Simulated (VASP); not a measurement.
# LaP (Fm-3m) in VASP: a series of runs, part 2 of 2

VASP 6.6.1. Earlier steps stand in the parts before.

**3. Single point, r2SCAN**

Input file POSCAR:

```
LaP
1.0
    0.0000000000      3.0357278594      3.0357278594
    3.0357278594      0.0000000000      3.0357278594
    3.0357278594      3.0357278594      0.0000000000
La P
1 1
Direct
    0.5000000000      0.5000000000      0.5000000000
    0.0000000000      0.0000000000      0.0000000000
```

Input file INCAR.step1:

```
ALGO = Normal
EDIFF = 1E-4
ENCUT = 520
GGA = PE
ISMEAR = 0
LASPH = T
LCHARG = F
LREAL = F
LWAVE = T
NBANDS = 15
NELM = 80
PREC = Accurate
SIGMA = 0.01
```

Input file INCAR.step2:

```
ALGO = Normal
EDIFF = 1E-6
ENCUT = 520
ISIF = 2
ISMEAR = 0
ISTART = 1
LASPH = T
LCHARG = T
LELF = T
LMIXTAU = T
LREAL = F
LVHAR = T
LWAVE = F
METAGGA = R2SCAN
NBANDS = 15
NELM = 80
PREC = Accurate
SIGMA = 0.01
```

Input file KPOINTS:

```
k-points
0
Gamma
  10 10 10
```

Potentials or basis: VASP PAW PBE potentials, release 64 (La, P).

Command:

```
cat potpaw_PBE.64/La/POTCAR potpaw_PBE.64/P/POTCAR > POTCAR
cp INCAR.step1 INCAR
mpirun -np 1 vasp_std > vasp.out
cp INCAR.step2 INCAR
mpirun -np 1 vasp_std > vasp.out
```

OUTCAR:

```text
EDIFF = 1E-6
   ENCUT = 520
   ISIF = 2
   ISMEAR = 0
   ISTART = 1
   LASPH = T
   LREAL = F
   METAGGA = R2SCAN
   NELM = 80
   PREC = Accurate

 ion  position               nearest neighbor table
   1  0.500  0.500  0.500-   2 3.04   2 3.04   2 3.04   2 3.04   2 3.04   2 3.04
   2  0.000  0.000  0.000-   1 3.04   1 3.04   1 3.04   1 3.04   1 3.04   1 3.04

  LATTYP: Found a face centered cubic cell.
 ALAT       =     6.0714557188

  Lattice vectors:

 A1 = (   0.0000000000,   3.0357278594,   3.0357278594)
 A2 = (   3.0357278594,   0.0000000000,   3.0357278594)
 A3 = (   3.0357278594,   3.0357278594,   0.0000000000)

Analysis of symmetry for initial positions (statically):
=====================================================================
 Subroutine PRICEL returns:
 Original cell was already a primitive cell.

 Routine SETGRP: Setting up the symmetry group for a
 face centered cubic supercell.

 Subroutine GETGRP returns: Found 48 space group operations
 (whereof 48 operations were pure point group operations)
 out of a pool of 48 trial point group operations.

The static configuration has the point symmetry O_h .
[... 174 lines left out ...]
      5      -3.3064      2.00000
      6       6.3022      2.00000
      7       6.3022      2.00000
      8       6.3022      2.00000
      9       8.2777      0.00000
     10       8.2777      0.00000
     11       8.2777      0.00000
     12       9.0647      0.00000
     13       9.0647      0.00000
     14       9.2824      0.00000
[... 401 lines left out ...]
      2     -10.2281      2.00000
      3      -9.9699      2.00000
      4      -9.9524      2.00000
      5      -2.6906      2.00000
      6       4.4154      2.00000
      7       5.6002      2.00000
      8       5.7775      2.00000
      9       7.0365      0.00000
     10       9.5153      0.00000
     11       9.5622      0.00000
     12       9.6052      0.00000
     13       9.6125      0.00000
     14       9.7346      0.00000
     15       9.9202      0.00000

 [... further k-points ...]

------------------------ aborting loop because EDIFF is reached ----------------------------------------

  FORCE on cell =-STRESS in cart. coord.  units (eV):
  Direction    XX          YY          ZZ          XY          YZ          ZX
  --------------------------------------------------------------------------------------
  -------------------------------------------------------------------------------------
  Total       -0.0614941     -0.0614941     -0.0614941      0.0000000      0.0000000      0.0000000
  in kB       -1.7608619     -1.7608619     -1.7608619      0.0000000      0.0000000      0.0000000
  external PRESSURE =      -1.7608619 kB  Pullay stress =       0.0000000 kB

 VOLUME and BASIS-vectors are now :
 -----------------------------------------------------------------------------
  energy-cutoff  :      520.00
  volume of cell :       55.95
      direct lattice vectors                 reciprocal lattice vectors
     0.000000000  3.035727859  3.035727859    -0.164705146  0.164705146  0.164705146
     3.035727859  0.000000000  3.035727859     0.164705146 -0.164705146  0.164705146
     3.035727859  3.035727859  0.000000000     0.164705146  0.164705146 -0.164705146

 POSITION                                       TOTAL-FORCE (eV/Angst)
 -----------------------------------------------------------------------------------
      3.03573      3.03573      3.03573        -0.000000     -0.000000      0.000000
      0.00000      0.00000      0.00000         0.000000      0.000000     -0.000000
 -----------------------------------------------------------------------------------
    total drift:                                0.000000     -0.000000      0.000000

  FREE ENERGIE OF THE ION-ELECTRON SYSTEM (eV)
  ---------------------------------------------------
  free  energy   TOTEN  =       -42.3789737875 eV

  energy  without entropy=      -42.3789737875  energy(sigma->0) =      -42.37897379
```

OUTCAR.step1:

```text
EDIFF = 1E-4
   ENCUT = 520
   GGA = PE
   ISMEAR = 0
   LASPH = T
[... 652 lines left out ...]
 -----------------------------------------------------------------------------------
      3.03573      3.03573      3.03573         0.000000      0.000000      0.000000
      0.00000      0.00000      0.00000        -0.000000     -0.000000     -0.000000
 -----------------------------------------------------------------------------------
    total drift:                                0.000000     -0.000000      0.000000

  FREE ENERGIE OF THE ION-ELECTRON SYSTEM (eV)
  ---------------------------------------------------
  free  energy   TOTEN  =       -13.4498086219 eV

  energy  without entropy=      -13.4498086219  energy(sigma->0) =      -13.44980862
```

It took 11 min on 1 thread of Intel Xeon 8259CL, shared host; peak memory 0.2 GiB.

What came out:

- Free energy: -42.3790 eV
- Pressure: -0.2 GPa
- Band gap on the k mesh: 0.11 eV (least direct gap 0.36 eV)

Caveat: semilocal functionals underestimate gaps, and a narrow one can read as zero; the PAW data sets were made with another functional, which shifts forces and pressure a little; spin-orbit coupling is left out, which moves the levels of the heavy elements.

**4. Relaxation of cell and atoms, r2SCAN**

POSCAR is that of step 3.

Input file INCAR.step1:

```
SYSTEM = LaP
  PREC = Accurate
  ENCUT = 600
  ISMEAR = 0
  SIGMA = 0.01
  LREAL = .False.
  LASPH = .True.
  NELM = 60
  GGA = PE
  ALGO = Normal
  EDIFF = 1E-4
  LWAVE = .True.
  LCHARG = .False.
```

Input file INCAR.step2:

```
SYSTEM = LaP
  PREC = Accurate
  ENCUT = 600
  EDIFF = 1E-6
  ISMEAR = 0
  SIGMA = 0.01
  LREAL = .False.
  LASPH = .True.
  NELM = 60
  ALGO = Normal
  ISIF = 3
  LWAVE = .False.
  LCHARG = .False.
  METAGGA = R2SCAN
  LMIXTAU = .True.
  IBRION = 2
  NSW = 100
  EDIFFG = -0.005
  ISTART = 1
```

Input file KPOINTS:

```
regular mesh
0
Gamma
  10 10 10
  0 0 0
```

Command:

```
cat potpaw_PBE.64/La/POTCAR potpaw_PBE.64/P/POTCAR > POTCAR
cp INCAR.step1 INCAR
mpirun -np 1 vasp_std > vasp.out
cp INCAR.step2 INCAR
mpirun -np 1 vasp_std > vasp.out
```

Wall time 37 min (1 thread of Intel Xeon 8259CL, shared host); peak memory 0.24 GiB.

It converged, with:

| Quantity | Value |
| --- | --- |
| Free energy | -42.3793 eV |
| Relaxed volume | 27.91 Å³/atom |
| Relaxed cell | a = 4.290 Å, b = 4.290 Å, c = 4.290 Å, α = 60.00°, β = 60.00°, γ = 60.00° |
| Space group after relaxing (to 0.1 Å) | Fm-3m (No. 225) |
| Energy gained by relaxing | 0.0 meV/atom |
| Ionic steps | 4 |
| Pressure after relaxing | 0.0 GPa |
| Band gap on the k mesh | 0.10 eV (least direct gap 0.36 eV) |

Final structure:
```
CELL_PARAMETERS angstrom
0.00000 3.03317 3.03317
3.03317 0.00000 3.03317
3.03317 3.03317 0.00000
ATOMIC_POSITIONS crystal
La 0.50000 0.50000 0.50000
P 0.00000 0.00000 0.00000
```

Levels at points of the mesh, in eV from the valence-band top:
```csv
k point,band 5,band 6,band 7,band 8,band 9,band 10,band 11,band 12
"(0.00, 0.00, 0.00)",-9.61,0.00,0.00,0.00,1.97,1.97,1.97,2.76
"(0.50, 0.00, 0.00)",-8.16,-3.13,-1.81,-1.81,2.82,3.13,3.13,3.41
"(0.50, 0.50, 0.00)",-9.25,-1.08,-0.25,-0.25,0.10,3.28,3.32,3.39
```

Caveat: semilocal functionals underestimate gaps, and a narrow one can read as zero; the PAW data sets were made with another functional, which shifts forces and pressure a little; spin-orbit coupling is left out, which moves the levels of the heavy elements. A k mesh can miss the band edges.
